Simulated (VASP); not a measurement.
Consider the following.

```
CELL_PARAMETERS angstrom
      3.18348     0.00000     0.00000
     -1.59174     2.75698     0.00000
      0.00000     0.00000     6.80773
ATOMIC_POSITIONS crystal
  Sc 0.00000 0.00000 0.00000
  Sc 0.00000 0.00000 0.50000
  B  0.33333 0.66667 0.25000
  B  0.66667 0.33333 0.75000
```

Method: PBEsol GGA, VASP's PBE PAW potentials (set 64) (plane waves; VASP 6.6.1). Numerical set-up: 520 eV cut-off, 12×12×5 Γ-centred mesh, tetrahedra with Blöchl corrections, potentials Sc_sv B.

Tabulate the total density of states (states/eV per cell) against energy (eV; zero at the valence-band maximum or, without a gap, the Fermi level).

```
E (eV)  DOS (states/eV)
------  ---------------
-9.91              0.00
-9.31              0.00
-8.82              0.00
-8.23              0.15
-7.74              0.41
-7.15              0.59
-6.55              0.93
-6.06              1.38
-5.47              2.04
-4.88              1.76
-4.38              0.00
-3.79              0.01
-3.20              0.52
-2.71              1.01
-2.12              3.37
-1.62              1.20
-1.03              3.11
-0.44              4.78
0.05               2.73
0.65               3.29
```
The table stops soon above the Fermi level, since only 18 bands were computed and the density of higher empty states would be incomplete. Within 2 eV below the Fermi level the largest weight inside VASP's projection spheres is Sc d, then B p.

The structure was generated: ScB was put into the NiAs type type (P6_3/mmc), which need not be its known phase. It was relaxed first, which changed the volume by -25 %.
